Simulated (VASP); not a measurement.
Computed with PBE GGA, VASP's PBE PAW potentials (set 64) (plane waves; VASP).

Input for VASP

KPOINTS:
```
Automatic mesh
0
Gamma
7 7 1
0 0 0
```

**POSCAR**
```
Te2Mo
1
    3.5628210850     0.0000001649    -0.0000000000
   -1.7814108777     3.0854936482     0.0000000000
   -0.0000000000    -0.0000000000    21.3957531852
Mo Te
1 2
Direct
  0.6666670000   0.3333330000   0.5000000000
  0.3333330000   0.6666670000   0.4156347044
  0.3333330000   0.6666670000   0.5843652956
```

**INCAR**
```
GGA=PE
ISIF=4   # ions and shape, fixed volume
IBRION=2
SIGMA=0.05   # width (eV)
ENCUT=400
EDIFFG=-0.02
NELM=100
EDIFF=1E-6
ALGO=Normal   # blocked Davidson
LWAVE=.FALSE.
LASPH=.TRUE.   # aspherical one-centre terms
LCHARG=.FALSE.
PREC=Accurate
NSW=60
LREAL=.FALSE.
LMAXMIX=4
SYSTEM=Te2Mo
ISMEAR=0
```

POTCAR, in this order: Mo_sv Te (PBE.64 set). Program: vasp_std.

What VASP printed:

File OSZICAR:
```
       N       E                     dE             d eps       ncg     rms          rms(c)
DAV:   1     0.105041290953E+03    0.10504E+03   -0.11578E+04   400   0.945E+02
DAV:   2    -0.107216652309E+02   -0.11576E+03   -0.11429E+03   371   0.195E+02
DAV:   3    -0.185344165294E+02   -0.78128E+01   -0.77843E+01   382   0.444E+01
DAV:   4    -0.187046496595E+02   -0.17023E+00   -0.16991E+00   407   0.674E+00
DAV:   5    -0.187067328172E+02   -0.20832E-02   -0.20814E-02   382   0.768E-01    0.145E+01
DAV:   6    -0.183338378352E+02    0.37289E+00   -0.57469E+00   286   0.142E+01    0.626E+00
DAV:   7    -0.182967386045E+02    0.37099E-01   -0.57978E+00   277   0.121E+01    0.468E+00
DAV:   8    -0.180269747014E+02    0.26976E+00   -0.13142E+00   293   0.641E+00    0.152E+00
DAV:   9    -0.180287250959E+02   -0.17504E-02   -0.13882E-01   332   0.210E+00    0.762E-01
DAV:  10    -0.180220604528E+02    0.66646E-02   -0.30282E-02   295   0.104E+00    0.239E-01
DAV:  11    -0.180215617391E+02    0.49871E-03   -0.16427E-03   360   0.261E-01    0.732E-02
DAV:  12    -0.180215899795E+02   -0.28240E-04   -0.18118E-04   363   0.663E-02    0.380E-02
DAV:  13    -0.180215308567E+02    0.59123E-04   -0.51009E-04   336   0.106E-01    0.327E-02
DAV:  14    -0.180216990786E+02   -0.16822E-03   -0.70815E-05   346   0.330E-02    0.269E-02
DAV:  15    -0.180218831202E+02   -0.18404E-03   -0.30494E-05   344   0.319E-02    0.785E-03
DAV:  16    -0.180219715975E+02   -0.88477E-04   -0.65472E-06   310   0.144E-02    0.602E-03
DAV:  17    -0.180220257573E+02   -0.54160E-04   -0.32827E-06   291   0.759E-03    0.208E-03
DAV:  18    -0.180220408186E+02   -0.15061E-04   -0.65044E-07   253   0.374E-03    0.121E-03
DAV:  19    -0.180220451143E+02   -0.42956E-05   -0.13220E-07   218   0.134E-03    0.494E-04
DAV:  20    -0.180220461668E+02   -0.10525E-05   -0.23771E-08   156   0.597E-04    0.227E-04
DAV:  21    -0.180220466473E+02   -0.48052E-06   -0.27229E-08   179   0.449E-04
   1 F= -.18022047E+02 E0= -.18022047E+02  d E =-.180220E+02
       N       E                     dE             d eps       ncg     rms          rms(c)
DAV:   1    -0.180235481594E+02   -0.15020E-02   -0.48999E-02   272   0.187E+00    0.247E-01
DAV:   2    -0.180226394991E+02    0.90866E-03   -0.57503E-03   328   0.397E-01    0.137E-01
DAV:   3    -0.180223831933E+02    0.25631E-03   -0.16215E-03   281   0.227E-01    0.598E-02
DAV:   4    -0.180222633443E+02    0.11985E-03   -0.59344E-04   349   0.127E-01    0.486E-02
DAV:   5    -0.180222321752E+02    0.31169E-04   -0.60654E-05   334   0.374E-02    0.724E-03
DAV:   6    -0.180222300986E+02    0.20766E-05   -0.70732E-06   315   0.158E-02    0.518E-03
DAV:   7    -0.180222306411E+02   -0.54250E-06   -0.31862E-06   290   0.653E-03
   2 F= -.18022231E+02 E0= -.18022231E+02  d E =-.183994E-03
       N       E                     dE             d eps       ncg     rms          rms(c)
DAV:   1    -0.180222497977E+02   -0.19699E-04   -0.49938E-04   272   0.190E-01    0.249E-02
DAV:   2    -0.180222418667E+02    0.79311E-05   -0.55333E-05   328   0.391E-02    0.134E-02
DAV:   3    -0.180222407193E+02    0.11473E-05   -0.15699E-05   274   0.225E-02    0.600E-03
DAV:   4    -0.180222415805E+02   -0.86118E-06   -0.64383E-06   313   0.132E-02
   3 F= -.18022242E+02 E0= -.18022242E+02  d E =-.194933E-03
       N       E                     dE             d eps       ncg     rms          rms(c)
DAV:   1    -0.180224528835E+02   -0.21216E-03   -0.85777E-03   272   0.707E-01    0.112E-01
DAV:   2    -0.180223658142E+02    0.87069E-04   -0.86955E-04   296   0.158E-01    0.513E-02
DAV:   3    -0.180223349025E+02    0.30912E-04   -0.23550E-04   272   0.866E-02    0.184E-02
DAV:   4    -0.180223227404E+02    0.12162E-04   -0.87844E-05   330   0.481E-02    0.235E-02
DAV:   5    -0.180223187653E+02    0.39751E-05   -0.14159E-05   317   0.203E-02    0.309E-03
DAV:   6    -0.180223195388E+02   -0.77352E-06   -0.99284E-07   161   0.559E-03
   4 F= -.18022320E+02 E0= -.18022320E+02  d E =-.779582E-04
       N       E                     dE             d eps       ncg     rms          rms(c)
DAV:   1    -0.180232573935E+02   -0.93863E-03   -0.56684E-02   272   0.182E+00    0.288E-01
DAV:   2    -0.180227027127E+02    0.55468E-03   -0.57883E-03   296   0.408E-01    0.133E-01
DAV:   3    -0.180224972273E+02    0.20549E-03   -0.15692E-03   272   0.223E-01    0.472E-02
DAV:   4    -0.180224213447E+02    0.75883E-04   -0.57010E-04   331   0.123E-01    0.600E-02
DAV:   5    -0.180223879824E+02    0.33362E-04   -0.89597E-05   318   0.513E-02    0.791E-03
DAV:   6    -0.180223869687E+02    0.10137E-05   -0.65016E-06   348   0.138E-02    0.635E-03
DAV:   7    -0.180223898416E+02   -0.28729E-05   -0.10865E-06   204   0.416E-03    0.236E-03
DAV:   8    -0.180223954101E+02   -0.55685E-05   -0.68336E-07   206   0.304E-03    0.126E-03
DAV:   9    -0.180224067783E+02   -0.11368E-04   -0.17080E-06   221   0.356E-03    0.824E-04
DAV:  10    -0.180224098554E+02   -0.30771E-05   -0.25171E-07   232   0.151E-03    0.722E-04
DAV:  11    -0.180224123598E+02   -0.25044E-05   -0.18720E-07   206   0.105E-03    0.235E-04
DAV:  12    -0.180224130148E+02   -0.65503E-06   -0.37539E-08   180   0.548E-04
   5 F= -.18022413E+02 E0= -.18022413E+02  d E =-.171434E-03
```

**OUTCAR**
```
------------------------ aborting loop because EDIFF is reached ----------------------------------------
  FORCE on cell =-STRESS in cart. coord.  units (eV):
  Direction    XX          YY          ZZ          XY          YZ          ZX
  --------------------------------------------------------------------------------------
  Total       -0.1121615     -0.1121615     -0.1327873      0.0000000      0.0000000     -0.0000000
  in kB       -0.7640262     -0.7640263     -0.9045253      0.0000000      0.0000000     -0.0000000
  external PRESSURE =      -0.8108593 kB  Pullay stress =       0.0000000 kB
  volume of cell :      235.20
      direct lattice vectors                 reciprocal lattice vectors
     3.554511670  0.000000169  0.000000000     0.281332590  0.162427473  0.000000000
    -1.777256165  3.078297474 -0.000000000    -0.000000015  0.324854885 -0.000000000
    -0.000000000  0.000000000 21.495904265    -0.000000000 -0.000000000  0.046520490
 POSITION                                       TOTAL-FORCE (eV/Angst)
 -----------------------------------------------------------------------------------
      1.77726      1.02610     10.74795         0.000000      0.000000      0.000000
     -0.00000      2.05220      8.93840        -0.000000     -0.000000      0.004798
     -0.00000      2.05220     12.55750        -0.000000     -0.000000     -0.004798
 -----------------------------------------------------------------------------------
    total drift:                               -0.002594      0.001493      0.000000
  FREE ENERGIE OF THE ION-ELECTRON SYSTEM (eV)
  ---------------------------------------------------
  free  energy   TOTEN  =       -18.0224130148 eV

  energy  without entropy=      -18.0224130148  energy(sigma->0) =      -18.02241301

 reached required accuracy - stopping structural energy minimisation
```
(Selected blocks of OUTCAR.)

### CONTCAR
```
Te2Mo
   1.00000000000000
     3.5545116696235755    0.0000001692146268    0.0000000000000000
    -1.7772561651603742    3.0782974740091809   -0.0000000000000000
    -0.0000000000000000    0.0000000000000000   21.4959042654566979
  Mo              Te
     1     2
Direct
     0.6666669999999968    0.3333330000000032    0.5000000000000000
     0.3333330000000032    0.6666669999999968    0.4158189727733592
     0.3333330000000032    0.6666669999999968    0.5841810272266408
```

The cell holds a wide vacuum, so values per volume refer to the whole cell.

The cell is a sheet with vacuum, built from a generated structure.
